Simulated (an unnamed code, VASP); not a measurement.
# Cross-check of AlPt (Al-Pt-Pt-Al stack, (111) layers) between VASP and the unnamed code, part 2 of 2

Aim: how closely do two programs agree when they are given the same cell, functional and k mesh? The cell is taken from a series of runs on this material, whose earlier steps may have relaxed, scaled, displaced or heated it; both programs get it as it stands.

VASP 6.6.1 and the unnamed code.

So far: The structure; the unnamed code: zone-centre phonons, PBEsol.

## (3) VASP: zone-centre phonons, PBEsol

Level of this step: PBEsol; plane waves and PAW (Al, Pt) (VASP).

The same cell, functional, mesh and smearing now go to VASP, with its own data sets.

Lines of VASP's logs that name or quote its potential files are left out.

The input, INCAR:

```
SYSTEM = AlPt
PREC = Accurate
ENCUT = 500
EDIFF = 1E-08
NELM = 120
ISMEAR = 1
SIGMA = 0.2
LREAL = .FALSE.
ALGO = Normal
GGA = PS
NBANDS = 19
LASPH = .TRUE.
LORBIT = 11
LWAVE = .FALSE.
LCHARG = .FALSE.
ISIF = 2
IBRION = 8
GGA_COMPAT = .FALSE.
NELMDL = -8
```

The input, POSCAR:

```
AlPt
1.0
    2.7676049427      0.0000000000      0.0000000000
   -1.3838024714      2.3968161880      0.0000000000
    0.0000000000      0.0000000000     37.3792790878
Al Pt
2 2
Direct
    0.0000000000      0.0000000000      0.1500120500
    0.0000000000      0.0000000000      0.3259104513
    0.3333333333      0.6666666667      0.2051305778
    0.6666666667      0.3333333333      0.2707919235
```

The input, KPOINTS:

```
Automatic mesh
0
Gamma
6 6 1
0 0 0
```

PAW data sets: Al and Pt (PBE family, release 64).

On the command line:

```sh
$ mpirun -np 1 vasp_std
```

Numbers of over 12 decimals in the logs are rounded to 6 here.

Output:

```text
[banner, memory and clock lines left out]
running    1 mpi-ranks, on    1 nodes
 distrk:  each k-point on    1 cores,    1 groups
 distr:  one band on    1 cores,    1 groups

 POSCAR found type information on POSCAR AlPt
 POSCAR found :  2 types and       4 ions
|                                                                             |
|               ----> ADVICE to this user running VASP <----                  |
|                                                                             |
|     You enforced a specific xc type in the INCAR file but a different       |
|     [... a line on the potential file left out ...]
|     I HOPE YOU KNOW WHAT YOU ARE DOING!                                     |
|                                                                             |

 LDA part: xc-table for (Slater+PW92), standard interpolation
 POSCAR, INCAR and KPOINTS ok, starting setup
 FFT: planning ... GRIDC
 FFT: planning ... GRID_SOFT
 FFT: planning ... GRID
 WAVECAR not read
 entering main loop
       N       E                     dE             d eps       ncg     rms          rms(c)
DAV:   1     0.156871660561E+03    0.15687E+03   -0.93004E+03   274   0.100E+03
DAV:   2    -0.148844126233E+02   -0.17176E+03   -0.16424E+03   395   0.189E+02
DAV:   3    -0.247078211557E+02   -0.98234E+01   -0.92155E+01   307   0.490E+01
DAV:   4    -0.249622706705E+02   -0.25445E+00   -0.25415E+00   403   0.852E+00
DAV:   5    -0.249655157762E+02   -0.32451E-02   -0.32447E-02   357   0.830E-01
DAV:   6    -0.249656312196E+02   -0.11544E-03   -0.11544E-03   414   0.141E-01
DAV:   7    -0.249656343951E+02   -0.31754E-05   -0.31753E-05   371   0.175E-02
DAV:   8    -0.249656346387E+02   -0.24364E-06   -0.24385E-06   422   0.376E-03    0.169E+01
DAV:   9    -0.241356003632E+02    0.83003E+00   -0.19541E+01   319   0.254E+01    0.118E+01
DAV:  10    -0.235899254930E+02    0.54567E+00   -0.15578E+01   284   0.179E+01    0.454E+00
DAV:  11    -0.230865716566E+02    0.50335E+00   -0.25249E+00   303   0.926E+00    0.122E+00
DAV:  12    -0.230804633966E+02    0.61083E-02   -0.84508E-02   320   0.164E+00    0.391E-01
DAV:  13    -0.230796984789E+02    0.76492E-03   -0.43972E-03   367   0.346E-01    0.321E-01
DAV:  14    -0.230787360132E+02    0.96247E-03   -0.57711E-03   320   0.450E-01    0.159E-01
[...]
DAV:  25    -0.230790605305E+02   -0.55759E-05   -0.26637E-07   265   0.106E-03    0.465E-04
DAV:  26    -0.230790624325E+02   -0.19020E-05   -0.57834E-08   271   0.641E-04    0.147E-04
DAV:  27    -0.230790632997E+02   -0.86720E-06   -0.10689E-08   236   0.319E-04    0.411E-04
DAV:  28    -0.230790636370E+02   -0.33731E-06   -0.32061E-09   220   0.246E-04    0.460E-05
DAV:  29    -0.230790637938E+02   -0.15682E-06   -0.50584E-10   202   0.114E-04    0.105E-04
DAV:  30    -0.230790638578E+02   -0.63910E-07   -0.34886E-10   187   0.903E-05    0.281E-05
DAV:  31    -0.230790638708E+02   -0.13083E-07    0.20248E-11   195   0.365E-05    0.843E-06
DAV:  32    -0.230790638780E+02   -0.71834E-08    0.36990E-11   183   0.266E-05
   1 F= -.23079064E+02 E0= -.23075430E+02  d E =-.109002E-01
 Linear response reoptimize wavefunctions to high precision
DAV:   1    -0.230790638815E+02   -0.35038E-08    0.53968E-11   200   0.187E-05
DAV:   2    -0.230790638817E+02   -0.14916E-09    0.66090E-11   203   0.109E-05
DAV:   3    -0.230790638817E+02    0.00000E+00    0.58780E-11   154   0.860E-06
 Linear response DOF=           4
 Linear response progress:
  Degree of freedom:   1/  4
       N       E                     dE             d eps       ncg     rms          rms(c)
RMM:   1    -0.309494059056E-02   -0.30949E-02   -0.30858E-03  1423   0.342E-01
RMM:   2    -0.295027760390E-02    0.14466E-03   -0.82857E-05  1169   0.543E-02    0.390E-02
RMM:   3    -0.290043618404E-02    0.49841E-04   -0.65740E-06  1221   0.164E-02    0.234E-02
RMM:   4    -0.287471037267E-02    0.25726E-04   -0.68201E-06  1257   0.157E-02    0.180E-03
RMM:   5    -0.287407849314E-02    0.63188E-06   -0.20433E-07  1278   0.293E-03    0.101E-03
RMM:   6    -0.287372757321E-02    0.35092E-06   -0.52160E-08  1298   0.135E-03    0.263E-03
RMM:   7    -0.287341850475E-02    0.30907E-06   -0.35334E-08  1280   0.989E-04    0.177E-04
RMM:   8    -0.287336490709E-02    0.53598E-07    0.20105E-10  1305   0.240E-04    0.167E-04
RMM:   9    -0.287331298908E-02    0.51918E-07   -0.77647E-09  1302   0.134E-04    0.669E-05
RMM:  10    -0.287326338265E-02    0.49606E-07   -0.27674E-09  1278   0.820E-05    0.375E-05
RMM:  11    -0.287325667720E-02    0.67055E-08   -0.57143E-09  1349   0.281E-05    0.116E-05
 first order change of Fermi-energy   0.33740E-04
 force on displaced ion       1 direction 1 :  -1.083  -0.000  -0.000
 Linear response progress:
  Degree of freedom:   2/  4
       N       E                     dE             d eps       ncg     rms          rms(c)
RMM:   1    -0.254085227846E-01   -0.25409E-01   -0.31694E-03   729   0.790E-01
RMM:   2    -0.215723799196E-01    0.38361E-02   -0.83331E-04   421   0.168E-01    0.235E-01
RMM:   3    -0.234304806787E-01   -0.18581E-02   -0.16077E-03   461   0.223E-01    0.508E-01
RMM:   4    -0.221274433356E-01    0.13030E-02   -0.21356E-03   460   0.228E-01    0.299E-01
RMM:   5    -0.214047316110E-01    0.72271E-03   -0.36212E-04   454   0.895E-02    0.116E-01
RMM:   6    -0.214756611104E-01   -0.70929E-04   -0.10132E-04   452   0.487E-02    0.273E-02
RMM:   7    -0.214710841883E-01    0.45769E-05   -0.87769E-06   451   0.174E-02    0.182E-02
RMM:   8    -0.214542276789E-01    0.16857E-04    0.20591E-06   462   0.786E-03    0.289E-03
RMM:   9    -0.214573024561E-01   -0.30748E-05    0.11609E-06   454   0.251E-03    0.132E-03
RMM:  10    -0.214612468467E-01   -0.39444E-05    0.13289E-07   467   0.137E-03    0.686E-04
RMM:  11    -0.214632949766E-01   -0.20481E-05    0.17936E-07   466   0.940E-04    0.306E-04
RMM:  12    -0.214650357508E-01   -0.17408E-05    0.28489E-08   474   0.580E-04    0.190E-04
RMM:  13    -0.214667792202E-01   -0.17435E-05   -0.49900E-08   479   0.604E-04    0.979E-05
RMM:  14    -0.214670652753E-01   -0.28606E-06   -0.28245E-07   486   0.346E-04    0.559E-05
RMM:  15    -0.214671162423E-01   -0.50967E-07   -0.10113E-07   486   0.153E-04    0.348E-05
RMM:  16    -0.214671911803E-01   -0.74938E-07   -0.30212E-08   484   0.151E-04    0.141E-05
RMM:  17    -0.214672029803E-01   -0.11800E-07   -0.56935E-08   480   0.443E-05    0.133E-05
RMM:  18    -0.214672192054E-01   -0.16225E-07    0.18007E-08   475   0.566E-05    0.616E-06
RMM:  19    -0.214672185534E-01    0.65200E-09   -0.14219E-09   472   0.194E-05    0.293E-06
 first order change of Fermi-energy  -0.44597E+00
 force on displaced ion       1 direction 3 :  -0.000   0.000  -6.064
 Linear response progress:
  Degree of freedom:   3/  4
       N       E                     dE             d eps       ncg     rms          rms(c)
RMM:   1    -0.230851654926E+00   -0.23085E+00   -0.23420E-01  1265   0.317E+00
RMM:   2    -0.229759847402E+00    0.10918E-02   -0.30735E-03  1147   0.373E-01    0.113E-01
RMM:   3    -0.229101625933E+00    0.65822E-03   -0.39980E-04  1194   0.117E-01    0.591E-02
RMM:   4    -0.228736613694E+00    0.36501E-03   -0.46928E-04  1225   0.115E-01    0.142E-02
RMM:   5    -0.228668454613E+00    0.68159E-04   -0.23057E-05  1236   0.320E-02    0.614E-03
RMM:   6    -0.228639588016E+00    0.28867E-04   -0.33872E-06  1280   0.983E-03    0.138E-02
RMM:   7    -0.228630030108E+00    0.95579E-05   -0.96075E-07  1298   0.562E-03    0.107E-03
RMM:   8    -0.228624063131E+00    0.59670E-05    0.15233E-07  1316   0.128E-03    0.762E-04
RMM:   9    -0.228618496842E+00    0.55663E-05   -0.16991E-07  1296   0.706E-04    0.258E-04
RMM:  10    -0.228616332112E+00    0.21647E-05    0.63560E-08  1317   0.395E-04    0.880E-05
RMM:  11    -0.228616011228E+00    0.32088E-06    0.11478E-07  1322   0.158E-04    0.101E-04
RMM:  12    -0.228616144538E+00   -0.13331E-06   -0.35279E-09  1310   0.528E-05    0.146E-05
RMM:  13    -0.228616142554E+00    0.19835E-08    0.26020E-09  1335   0.153E-05    0.489E-06
 first order change of Fermi-energy   0.75281E-04
 force on displaced ion       3 direction 1 :  -1.405   0.001  -0.001
 Linear response progress:
  Degree of freedom:   4/  4
       N       E                     dE             d eps       ncg     rms          rms(c)
RMM:   1    -0.338069981103E+00   -0.33807E+00   -0.27990E-01   470   0.335E+00
RMM:   2    -0.329312858056E+00    0.87571E-02   -0.46582E-03   412   0.439E-01    0.197E-01
RMM:   3    -0.329303757707E+00    0.91003E-05   -0.46778E-04   444   0.117E-01    0.121E-01
RMM:   4    -0.330900786906E+00   -0.15970E-02   -0.13461E-03   465   0.163E-01    0.441E-01
RMM:   5    -0.330016269577E+00    0.88452E-03   -0.42856E-04   437   0.113E-01    0.161E-01
RMM:   6    -0.329552286144E+00    0.46398E-03   -0.28172E-04   463   0.705E-02    0.221E-02
RMM:   7    -0.329479595034E+00    0.72691E-04   -0.36470E-05   465   0.275E-02    0.176E-02
RMM:   8    -0.329451990148E+00    0.27605E-04   -0.52250E-06   455   0.118E-02    0.472E-03
RMM:   9    -0.329436679852E+00    0.15310E-04   -0.18929E-07   452   0.283E-03    0.192E-03
RMM:  10    -0.329424472961E+00    0.12207E-04   -0.58654E-08   465   0.171E-03    0.399E-04
RMM:  11    -0.329421566031E+00    0.29069E-05   -0.18162E-07   469   0.501E-04    0.218E-04
RMM:  12    -0.329421470750E+00    0.95281E-07   -0.48132E-07   470   0.182E-04    0.982E-05
RMM:  13    -0.329421605265E+00   -0.13451E-06   -0.14585E-07   468   0.179E-04    0.685E-05
RMM:  14    -0.329421603019E+00    0.22469E-08   -0.84538E-08   473   0.125E-04    0.280E-05
 first order change of Fermi-energy  -0.14422E+00
 force on displaced ion       3 direction 3 :  -0.000  -0.000  -9.560
 Linear response finished
```

Parts of OUTCAR (step 3):

```text
ion  position               nearest neighbor table
   1  0.000  0.000  0.150-   3 2.61   3 2.61   3 2.61
   2  0.000  0.000  0.326-   4 2.61   4 2.61   4 2.61
   3  0.333  0.667  0.205-   1 2.61   1 2.61   1 2.61   4 2.93   4 2.93   4 2.93
   4  0.667  0.333  0.271-   2 2.61   2 2.61   2 2.61   3 2.93   3 2.93   3 2.93

  LATTYP: Found a hexagonal cell.
 ALAT       =     2.7676049427
 C/A-ratio  =    13.5060024323

 Subroutine GETGRP returns: Found 12 space group operations
 (whereof  6 operations were pure point group operations)

The static configuration has the point symmetry C_3v.
 The point group associated with its full space group is D_3d.

 Found      7 irreducible k-points:

   k-points           NKPTS =      7   k-points in BZ     NKDIM =      7   number of bands    NBANDS=     19

   dimension x,y,z NGX =    20 NGY =   20 NGZ =  280
   dimension x,y,z NGXF=    40 NGYF=   40 NGZF=  560

   ENCUT  =  500.0 eV  36.75 Ry    6.06 a.u.   5.05  5.05 68.15*2*pi/ulx,y,z

   NELECT =      26.0000    total number of electrons

 k-points in reciprocal lattice and weights: Automatic mesh
   0.00000000  0.00000000  0.00000000       0.028
   0.16666667 -0.00000000  0.00000000       0.167
   0.33333333 -0.00000000  0.00000000       0.167
   0.50000000  0.00000000  0.00000000       0.083
   0.16666667  0.16666667  0.00000000       0.167
   0.33333333  0.16666667  0.00000000       0.333
   0.33333333  0.33333333  0.00000000       0.056

 average (electrostatic) potential at core
       1 -81.2369       2 -81.2369       3 -74.9191       4 -74.9191

  Total       -0.4037614     -0.4037614     -0.0889958      0.0000000     -0.0000000     -0.0000000
  in kB       -2.6089491     -2.6089491     -0.5750562      0.0000000     -0.0000000     -0.0000000
  external PRESSURE =      -1.9309848 kB  Pullay stress =       0.0000000 kB

  energy-cutoff  :      500.00
  volume of cell :      247.95
      direct lattice vectors                 reciprocal lattice vectors
     2.767604943  0.000000000  0.000000000     0.361323245  0.208610073  0.000000000
    -1.383802471  2.396816188  0.000000000     0.000000000  0.417220146  0.000000000
     0.000000000  0.000000000 37.379279088     0.000000000  0.000000000  0.026752790

 POSITION                                       TOTAL-FORCE (eV/Angst)
 -----------------------------------------------------------------------------------
      0.00000      0.00000      5.60734         0.000000      0.000000      0.068109
      0.00000      0.00000     12.18230        -0.000000      0.000000     -0.068109
     -0.00000      1.59788      7.66763        -0.000000      0.000000     -0.155540
      1.38380      0.79894     10.12201         0.000000      0.000000      0.155540
 -----------------------------------------------------------------------------------
    total drift:                               -0.000000      0.000000     -0.000021

 Eigenvectors and eigenvalues of the dynamical matrix
 ----------------------------------------------------

   1 f  =    7.902740 THz    49.654383 2PiTHz  263.607048 cm-1    32.683094 meV
             X         Y         Z           dx          dy          dz
      0.000000  0.000000  5.607342     0.000000    0.000000    0.662776
      0.000000  0.000000 12.182298     0.000000    0.000000    0.662776
     -0.000000  1.597877  7.667633     0.000000   -0.000000   -0.246431
      1.383802  0.798939 10.122007    -0.000000   -0.000000   -0.246431

   2 f  =    7.833645 THz    49.220242 2PiTHz  261.302262 cm-1    32.397337 meV
             X         Y         Z           dx          dy          dz
      0.000000  0.000000  5.607342     0.000000   -0.000000    0.661794
      0.000000  0.000000 12.182298     0.000000    0.000000   -0.661794
     -0.000000  1.597877  7.667633     0.000000   -0.000000   -0.249054
      1.383802  0.798939 10.122007    -0.000000    0.000000    0.249054

   3 f  =    3.328775 THz    20.915309 2PiTHz  111.035976 cm-1    13.766700 meV
             X         Y         Z           dx          dy          dz
      0.000000  0.000000  5.607342    -0.545299    0.386329   -0.000000
      0.000000  0.000000 12.182298     0.545299   -0.386329    0.000000
     -0.000000  1.597877  7.667633     0.188555   -0.133586   -0.000000
      1.383802  0.798939 10.122007    -0.188555    0.133586    0.000000

   4 f  =    3.328775 THz    20.915309 2PiTHz  111.035976 cm-1    13.766700 meV
             X         Y         Z           dx          dy          dz
      0.000000  0.000000  5.607342    -0.386329   -0.545299    0.000000
      0.000000  0.000000 12.182298     0.386329    0.545299    0.000000
     -0.000000  1.597877  7.667633     0.133586    0.188555    0.000000
      1.383802  0.798939 10.122007    -0.133586   -0.188555   -0.000000

   5 f  =    3.303533 THz    20.756709 2PiTHz  110.193996 cm-1    13.662308 meV
             X         Y         Z           dx          dy          dz
      0.000000  0.000000  5.607342     0.540979   -0.383263   -0.000000
      0.000000  0.000000 12.182298     0.540979   -0.383263    0.000000
     -0.000000  1.597877  7.667633    -0.200622    0.142134   -0.000000
      1.383802  0.798939 10.122007    -0.200622    0.142134    0.000000

   6 f  =    3.303533 THz    20.756709 2PiTHz  110.193996 cm-1    13.662308 meV
             X         Y         Z           dx          dy          dz
      0.000000  0.000000  5.607342    -0.383263   -0.540979   -0.000000
      0.000000  0.000000 12.182298    -0.383263   -0.540979   -0.000000
     -0.000000  1.597877  7.667633     0.142134    0.200622   -0.000000
      1.383802  0.798939 10.122007     0.142134    0.200622    0.000000

   7 f  =    3.161830 THz    19.866361 2PiTHz  105.467284 cm-1    13.076271 meV
             X         Y         Z           dx          dy          dz
      0.000000  0.000000  5.607342     0.000000   -0.000000    0.249054
      0.000000  0.000000 12.182298     0.000000   -0.000000   -0.249054
     -0.000000  1.597877  7.667633     0.000000   -0.000000    0.661794
      1.383802  0.798939 10.122007    -0.000000    0.000000   -0.661794

   8 f  =    1.067283 THz     6.705936 2PiTHz   35.600726 cm-1     4.413926 meV
             X         Y         Z           dx          dy          dz
      0.000000  0.000000  5.607342    -0.188563    0.133576   -0.000000
      0.000000  0.000000 12.182298     0.188563   -0.133576   -0.000000
     -0.000000  1.597877  7.667633    -0.545320    0.386299   -0.000000
      1.383802  0.798939 10.122007     0.545320   -0.386299   -0.000000

   9 f  =    1.067283 THz     6.705936 2PiTHz   35.600726 cm-1     4.413926 meV
             X         Y         Z           dx          dy          dz
      0.000000  0.000000  5.607342     0.133576    0.188563    0.000000
      0.000000  0.000000 12.182298    -0.133576   -0.188563    0.000000
     -0.000000  1.597877  7.667633     0.386299    0.545320    0.000000
      1.383802  0.798939 10.122007    -0.386299   -0.545320    0.000000

  10 f/i=    0.000559 THz     0.003513 2PiTHz    0.018651 cm-1     0.002312 meV
             X         Y         Z           dx          dy          dz
      0.000000  0.000000  5.607342     0.000000    0.000000   -0.246431
      0.000000  0.000000 12.182298     0.000000    0.000000   -0.246431
     -0.000000  1.597877  7.667633     0.000000    0.000000   -0.662776
      1.383802  0.798939 10.122007     0.000000    0.000000   -0.662776

  11 f/i=    0.003037 THz     0.019081 2PiTHz    0.101297 cm-1     0.012559 meV
             X         Y         Z           dx          dy          dz
      0.000000  0.000000  5.607342    -0.225930   -0.096989   -0.000000
      0.000000  0.000000 12.182298    -0.225930   -0.096989   -0.000000
     -0.000000  1.597877  7.667633    -0.609221   -0.261531   -0.000000
      1.383802  0.798939 10.122007    -0.609221   -0.261531   -0.000000

  12 f/i=    0.003037 THz     0.019081 2PiTHz    0.101297 cm-1     0.012559 meV
             X         Y         Z           dx          dy          dz
      0.000000  0.000000  5.607342     0.096989   -0.225930   -0.000000
      0.000000  0.000000 12.182298     0.096989   -0.225930   -0.000000
     -0.000000  1.597877  7.667633     0.261531   -0.609221   -0.000000
      1.383802  0.798939 10.122007     0.261531   -0.609221   -0.000000

 ELASTIC MODULI CONTR FROM IONIC RELAXATION (kBar)
 Direction    XX          YY          ZZ          XY          YZ          ZX
 --------------------------------------------------------------------------------
 XX        -193.8475   -183.6933   -320.4336      0.0000     19.9129     -0.0000
 YY        -183.6933   -193.8475   -320.4336      0.0000    -19.9129      0.0000
 ZZ        -320.4336   -320.4336   -581.1260      0.0000      0.0000      0.0000
 XY           0.0000      0.0000      0.0000     -5.0771      0.0000     20.8882
 YZ          19.9129    -19.9129      0.0000      0.0000    -82.2296      0.0000
 ZX          -0.0000      0.0000      0.0000     20.8882      0.0000    -90.8274
 --------------------------------------------------------------------------------
```

Energies printed during the response cycles are not total energies of the cell. The PAW data sets were made with PBE, which is usual practice but a small mismatch for other functionals.

## (4) Comparison

Known differences besides the potentials themselves: the unnamed code cuts the interaction across the vacuum, VASP repeats the sheet without a dipole correction; VASP's run holds the zone centre alone; the data sets hold 42 valence electrons in the unnamed code (on its PAW soft_1 files) and 26 in VASP; the cutoff is 420 eV in the unnamed code and 500 eV in VASP; the unnamed code makes its cores anew for this functional, VASP keeps those of its PBE data sets. Total energies have different zeros and are not compared.

Compared:

| quantity | unnamed code | VASP | difference |
| --- | --- | --- | --- |
| optical mode 1 to 2 (cm⁻¹) | 35.7 | 35.6 | +0.1 |
| optical mode 3 (cm⁻¹) | 105.5 | 105.5 | +0.06 % |
| optical mode 4 to 5 (cm⁻¹) | 109.5 | 110.2 | -0.66 % |
| optical mode 6 to 7 (cm⁻¹) | 110.3 | 111.0 | -0.66 % |
| optical mode 8 (cm⁻¹) | 259.4 | 261.3 | -0.75 % |
| optical mode 9 (cm⁻¹) | 261.5 | 263.6 | -0.80 % |

Modes are paired by rising frequency, not by their patterns, so a pair may set unlike modes beside each other; they are those without the splitting of longitudinal modes. Where the cell holds vacuum, a pressure given here is an average over it and none of the material.

## (5) Outcome

| Quantity | Value |
| --- | --- |
| r.m.s. difference of the optical zone-centre modes, each program's sorted by frequency (zone-centre phonons, PBEsol) | 1.1 cm⁻¹ |
| difference in optical mode 9 (zone-centre phonons, PBEsol) | -0.8 % |

The r.m.s. difference of the optical zone-centre modes, each program's sorted by frequency is 1.1 cm⁻¹ (zone-centre phonons, PBEsol). The data sets hold unlike numbers of valence electrons (42 in the unnamed code and 26 in VASP), so part of the differences may come from the potentials. Among the rows given in per cent, the largest difference of the zone-centre phonons, PBEsol pair is in optical mode 9, -0.8 %. How closely two codes agree says nothing of how well the functional describes the real material.

[Lines on the potential files, build, host, timing and source positions are cut from VASP's logs without a mark.]

[Logs are printed without paths, hosts, clocks, repeated set-up lines and the standing remarks that a program may print on its own settings, such as how far it seeks lower states.]

[Hosts, paths, dates, database ids (printed as entryN), source tags and the programs' standing remarks are cut or masked in the printed files.]

[VASP runs that did not converge can be left out without a line of their own.]
